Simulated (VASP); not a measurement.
Output of a VASP run:

**OUTCAR**
```
 ion  position               nearest neighbor table
   1  0.333  0.667  0.317-   2 2.45   4 2.45   2 2.45   2 2.45   3 2.83   3 2.83   3 2.83
   2  0.000  0.000  0.351-   1 2.45   3 2.45   5 2.45   1 2.45   3 2.45   3 2.45   1 2.45   4 2.83
                             4 2.83   4 2.83
   3  0.667  0.333  0.384-   2 2.45   4 2.45   4 2.45   6 2.45   2 2.45   2 2.45   4 2.45   5 2.83
                             1 2.83   1 2.83   5 2.83   5 2.83   1 2.83
   4  0.333  0.667  0.417-   5 2.45   3 2.45   3 2.45   1 2.45   5 2.45   5 2.45   3 2.45   7 2.45
                             2 2.83   6 2.83   6 2.83   2 2.83   2 2.83   6 2.83
   5  0.000  0.000  0.450-   4 2.45   6 2.45   2 2.45   4 2.45   6 2.45   6 2.45   4 2.45   8 2.45
                             3 2.83   3 2.83   3 2.83   7 2.83   7 2.83   7 2.83
   6  0.667  0.333  0.483-   5 2.45   3 2.45   5 2.45   5 2.45   7 2.45   7 2.45   7 2.45   9 2.45
                             4 2.83   4 2.83   4 2.83   8 2.83   8 2.83   8 2.83
   7  0.333  0.667  0.517-   8 2.45  10 2.45   8 2.45   8 2.45   6 2.45   6 2.45   6 2.45   4 2.45
                             9 2.83   9 2.83   9 2.83   5 2.83   5 2.83   5 2.83
   8  0.000  0.000  0.550-   7 2.45   9 2.45  11 2.45   7 2.45   9 2.45   9 2.45   7 2.45   5 2.45
                            10 2.83  10 2.83  10 2.83   6 2.83   6 2.83   6 2.83
   9  0.667  0.333  0.583-   8 2.45  10 2.45  10 2.45  12 2.45   8 2.45   8 2.45  10 2.45   6 2.45
                            11 2.83   7 2.83   7 2.83  11 2.83  11 2.83   7 2.83
  10  0.333  0.667  0.616-  11 2.45   9 2.45   9 2.45   7 2.45  11 2.45  11 2.45   9 2.45   8 2.83
                            12 2.83  12 2.83   8 2.83   8 2.83  12 2.83
  11  0.000  0.000  0.649-  10 2.45  12 2.45   8 2.45  10 2.45  12 2.45  12 2.45  10 2.45   9 2.83
                             9 2.83   9 2.83
  12  0.667  0.333  0.683-  11 2.45   9 2.45  11 2.45  11 2.45  10 2.83  10 2.83  10 2.83
  LATTYP: Found a hexagonal cell.
 ALAT       =     4.0075009467
 C/A-ratio  =     6.1451697587
 Subroutine PRICEL returns:
 Original cell was already a primitive cell.
 Subroutine GETGRP returns: Found 12 space group operations
The static configuration has the point symmetry D_3d.
The dynamic configuration has the point symmetry D_3d.
The overall configuration has the point symmetry D_3d.
 Subroutine INISYM returns: Found 12 space group operations
 Subroutine IBZKPT returns following result:
 Found     10 irreducible k-points:

 Following reciprocal coordinates:
            Coordinates               Weight
  0.000000  0.000000  0.000000      1.000000
  0.125000  0.000000  0.000000      6.000000
  0.250000  0.000000  0.000000      6.000000
  0.375000  0.000000  0.000000      6.000000
  0.500000  0.000000  0.000000      3.000000
  0.125000  0.125000  0.000000      6.000000
  0.250000  0.125000  0.000000     12.000000
  0.375000  0.125000  0.000000     12.000000
  0.250000  0.250000  0.000000      6.000000
  0.375000  0.250000  0.000000      6.000000
   k-points           NKPTS =     10   k-points in BZ     NKDIM =     10   number of bands    NBANDS=     72
   number of dos      NEDOS =    301   number of ions     NIONS =     12
   total plane-waves  NPLWV =  48000
   dimension x,y,z NGX =    20 NGY =   20 NGZ =  120
   dimension x,y,z NGXF=    40 NGYF=   40 NGZF=  240
   ions per type =              12
   PREC   = normal    normal or accurate (medium, high low for compatibility)
   ISTART =      0    job   : 0-new  1-cont  2-samecut
   ICHARG =      2    charge: 1-file 2-atom 10-const
   ISPIN  =      2    spin polarized calculation?
   LNONCOLLINEAR =      F non collinear calculations
   LSORBIT =      F    spin-orbit coupling
   INIWAV =      1    electr: 0-lowe 1-rand  2-diag
   ENCUT  =  400.0 eV  29.40 Ry    5.42 a.u.   6.54  6.54 40.16*2*pi/ulx,y,z
   NELM   =    100;   NELMIN=  4; NELMDL= -5     # of ELM steps
   EDIFF  = 0.1E-04   stopping-criterion for ELM
   LREAL  =      F    real-space projection
   NLSPLINE    = F    spline interpolate recip. space projectors
   LMAXMIX     =    4 max onsite mixed and CHGCAR
   VOSKOWN=      0    Vosko Wilk Nusair interpolation
   EDIFFG = -.3E-01   stopping-criterion for IOM
   NSW    =     50    number of steps for IOM
   NBLOCK =      1;   KBLOCK =     50    inner block; outer block
   IBRION =      2    ionic relax: 0-MD 1-quasi-New 2-CG
   NFREE  =      1    steps in history (QN), initial steepest desc. (CG)
   ISIF   =      2    stress and relaxation
   ISYM   =      2    0-nonsym 1-usesym 2-fastsym
   TEIN   =    0.0    initial temperature
   TEBEG  =    0.0;   TEEND  =   0.0 temperature during run
   SMASS  =  -3.00    Nose mass-parameter (am)
   PSTRESS=    0.0 pullay stress
   NELECT =      96.0000    total number of electrons
...
```

### OSZICAR
```
...
DAV:  19    -0.941833210989E+02   -0.21295E-03   -0.11685E-05  2288   0.136E-02    0.367E-03
DAV:  20    -0.941833269979E+02   -0.58990E-05   -0.23788E-06  2112   0.980E-03
  11 F= -.94183327E+02 E0= -.94183597E+02  d E =-.163387E-02  mag=    28.3627
       N       E                     dE             d eps       ncg     rms          rms(c)
DAV:   1    -0.941728424211E+02    0.10479E-01   -0.18736E+00  2888   0.455E+00    0.941E-01
DAV:   2    -0.942198981034E+02   -0.47056E-01   -0.10616E-01  4544   0.462E+00    0.277E+00
DAV:   3    -0.941907538499E+02    0.29144E-01   -0.15077E-01  4320   0.591E+00    0.136E+00
DAV:   4    -0.941864097900E+02    0.43441E-02   -0.44111E-02  4576   0.271E+00    0.802E-01
DAV:   5    -0.941830983884E+02    0.33114E-02   -0.74702E-03  4344   0.137E+00    0.127E-01
DAV:   6    -0.941829182283E+02    0.18016E-03   -0.12589E-03  4056   0.305E-01    0.170E-01
DAV:   7    -0.941826848378E+02    0.23339E-03   -0.51096E-04  3440   0.388E-01    0.134E-01
DAV:   8    -0.941823458997E+02    0.33894E-03   -0.27447E-04  4248   0.273E-01    0.705E-02
DAV:   9    -0.941822764753E+02    0.69424E-04   -0.10659E-04  3704   0.166E-01    0.637E-02
DAV:  10    -0.941822576296E+02    0.18846E-04   -0.60722E-05  3440   0.149E-01    0.257E-02
DAV:  11    -0.941823424739E+02   -0.84844E-04   -0.12819E-05  1872   0.537E-02    0.236E-02
DAV:  12    -0.941823784889E+02   -0.36015E-04   -0.98145E-06  1704   0.508E-02    0.149E-02
DAV:  13    -0.941825195694E+02   -0.14108E-03   -0.77791E-06  1904   0.181E-02    0.109E-02
DAV:  14    -0.941827409443E+02   -0.22137E-03   -0.77240E-06  1896   0.197E-02    0.966E-03
DAV:  15    -0.941829221616E+02   -0.18122E-03   -0.53703E-06  1864   0.187E-02    0.123E-02
DAV:  16    -0.941831574949E+02   -0.23533E-03   -0.67351E-06  2000   0.154E-02    0.815E-03
DAV:  17    -0.941834496138E+02   -0.29212E-03   -0.11614E-05  2240   0.131E-02    0.661E-03
DAV:  18    -0.941836748017E+02   -0.22519E-03   -0.72597E-06  2056   0.128E-02    0.422E-03
DAV:  19    -0.941838065518E+02   -0.13175E-03   -0.42977E-06  1928   0.112E-02    0.436E-03
DAV:  20    -0.941838677815E+02   -0.61230E-04   -0.19722E-06  1864   0.558E-03    0.396E-03
DAV:  21    -0.941839325647E+02   -0.64783E-04   -0.44856E-06  2128   0.635E-03    0.258E-03
DAV:  22    -0.941839091347E+02    0.23430E-04   -0.11035E-06  1976   0.494E-03    0.159E-03
DAV:  23    -0.941838999933E+02    0.91414E-05   -0.33016E-07  1736   0.313E-03
  12 F= -.94183900E+02 E0= -.94183989E+02  d E =-.220686E-02  mag=    28.3987
       N       E                     dE             d eps       ncg     rms          rms(c)
DAV:   1    -0.941829262448E+02    0.98289E-03   -0.21433E-01  2904   0.155E+00    0.307E-01
DAV:   2    -0.941845759826E+02   -0.16497E-02   -0.40913E-03  4000   0.827E-01    0.450E-01
DAV:   3    -0.941859113824E+02   -0.13354E-02   -0.73733E-03  4056   0.154E+00    0.647E-01
DAV:   4    -0.941846248049E+02    0.12866E-02   -0.51040E-03  4032   0.111E+00    0.292E-01
DAV:   5    -0.941841931514E+02    0.43165E-03   -0.99977E-04  4224   0.454E-01    0.390E-02
DAV:   6    -0.941841991794E+02   -0.60280E-05   -0.12643E-04  4104   0.119E-01    0.524E-02
DAV:   7    -0.941841795887E+02    0.19591E-04   -0.75928E-05  3288   0.146E-01    0.397E-02
DAV:   8    -0.941841355804E+02    0.44008E-04   -0.18030E-05  1800   0.688E-02    0.100E-02
DAV:   9    -0.941841132108E+02    0.22370E-04   -0.83441E-06  1728   0.488E-02    0.239E-02
DAV:  10    -0.941841081871E+02    0.50237E-05   -0.81990E-06  1648   0.475E-02
  13 F= -.94184108E+02 E0= -.94184155E+02  d E =-.208194E-03  mag=    28.3993
```

OUTCAR:
```
------------------------ aborting loop because EDIFF is reached ----------------------------------------
  FORCE on cell =-STRESS in cart. coord.  units (eV):
  Direction    XX          YY          ZZ          XY          YZ          ZX
  --------------------------------------------------------------------------------------
  Total       -2.5691700     -2.5691702     -0.4216096     -0.0000004      0.0000000     -0.0000000
  in kB      -12.0176066    -12.0176076     -1.9721303     -0.0000017      0.0000000     -0.0000000
  external PRESSURE =      -8.6691149 kB  Pullay stress =       0.0000000 kB
  volume of cell :      342.52
      direct lattice vectors                 reciprocal lattice vectors
     4.007500947  0.000000000  0.000000000     0.249532068  0.144067365  0.000000000
    -2.003749980  3.470597777  0.000000000     0.000000000  0.288134801  0.000000000
     0.000000000  0.000000000 24.626773626     0.000000000  0.000000000  0.040606212
 POSITION                                       TOTAL-FORCE (eV/Angst)
 -----------------------------------------------------------------------------------
     -0.00000      2.31373      7.92081        -0.000000     -0.000000     -0.011052
      0.00000      0.00000      8.70745        -0.000000     -0.000000      0.007728
      2.00375      1.15686      9.36869        -0.000000     -0.000000      0.006394
     -0.00000      2.31373     10.27613         0.000000     -0.000000     -0.000512
     -2.00375      3.47060     11.09334        -0.000000      0.000000     -0.006337
      2.00375      1.15686     11.90391         0.000000     -0.000000      0.011183
     -0.00000      2.31373     12.72287        -0.000000      0.000000     -0.011183
      0.00000      0.00000     13.53343        -0.000000      0.000000      0.006337
      2.00375      1.15686     14.35064        -0.000000      0.000000      0.000512
     -0.00000      2.31373     15.25809         0.000000      0.000000     -0.006394
      0.00000      0.00000     15.91933        -0.000000      0.000000     -0.007728
      2.00375      1.15686     16.70597         0.000000      0.000000      0.011052
 -----------------------------------------------------------------------------------
    total drift:                                0.000000      0.000000      0.000000
  FREE ENERGIE OF THE ION-ELECTRON SYSTEM (eV)
  ---------------------------------------------------
  free  energy   TOTEN  =       -94.1841081871 eV

  energy  without entropy=      -94.1842491317  energy(sigma->0) =      -94.18415517

 total charge

# of ion       s       p       d       tot
------------------------------------------
    1        0.468   0.297   6.211   6.976
    2        0.498   0.468   6.292   7.258
    3        0.481   0.504   6.207   7.191
    4        0.486   0.543   6.250   7.279
    5        0.490   0.539   6.253   7.282
    6        0.482   0.536   6.237   7.254
    7        0.482   0.536   6.237   7.254
    8        0.490   0.539   6.253   7.282
    9        0.486   0.543   6.250   7.279
   10        0.481   0.504   6.207   7.191
   11        0.498   0.468   6.292   7.258
   12        0.468   0.297   6.211   6.976
--------------------------------------------------
tot          5.809   5.773  74.899  86.481

 magnetization (x)

# of ion       s       p       d       tot
------------------------------------------
    1        0.010   0.004   2.811   2.824
    2       -0.011  -0.025   2.274   2.238
    3       -0.009  -0.046   2.483   2.428
    4       -0.014  -0.059   2.320   2.248
    5       -0.012  -0.057   2.234   2.165
    6       -0.014  -0.057   2.149   2.078
    7       -0.014  -0.057   2.149   2.078
    8       -0.012  -0.057   2.234   2.165
    9       -0.014  -0.059   2.320   2.248
   10       -0.009  -0.046   2.483   2.428
   11       -0.011  -0.025   2.274   2.238
   12        0.010   0.004   2.811   2.824
--------------------------------------------------
...
```
(Selected blocks of OUTCAR.)

### POSCAR
```
Fe(111) slab
1
    4.0075009467    -0.0000000000    -0.0000000000
   -2.0037499797     3.4705977769     0.0000000000
   -0.0000000000     0.0000000000    24.6267736255
Fe
12
Direct
  0.3333330000   0.6666670000   0.3173060000
  0.0000000000   0.0000000000   0.3505230000
  0.6666670000   0.3333330000   0.3837400000
  0.3333330000   0.6666670000   0.4169570000
  0.0000000000   0.0000000000   0.4501740000
  0.6666670000   0.3333330000   0.4833910000
  0.3333330000   0.6666670000   0.5166090000
  0.0000000000   0.0000000000   0.5498260000
  0.6666670000   0.3333330000   0.5830430000
  0.3333330000   0.6666670000   0.6162600000
  0.0000000000   0.0000000000   0.6494770000
  0.6666670000   0.3333330000   0.6826940000
```

Q: Reconstruct the remaining input files.

A: Several could match; the one computed here: the input of the run itself, PBE GGA, plane waves, VASP's PBE PAW potentials (set 64).

### INCAR
```
ALGO = Normal
DIPOL = 0.5 0.5 0.5
EDIFF = 1E-5
EDIFFG = -0.03
ENCUT = 400
GGA = PE
IBRION = 2
IDIPOL = 3
ISIF = 2
ISMEAR = 1
ISPIN = 2
LASPH = .TRUE.
LCHARG = .FALSE.
LDIPOL = .TRUE.
LMAXMIX = 4
LORBIT = 10
LREAL = .FALSE.
LWAVE = .TRUE.
MAGMOM = 12*2.5
NELM = 100
NELMIN = 4
NSW = 50
PREC = Normal
SIGMA = 0.1
SYSTEM = Fe(111) slab
```

KPOINTS:
```
kpoints
0
gamma
8 8 1
```

POTCAR, in this order: Fe (PBE.64 set). Program: vasp_std.

The cell is a thin slab with vacuum, built from Fe (bcc): (111) face.
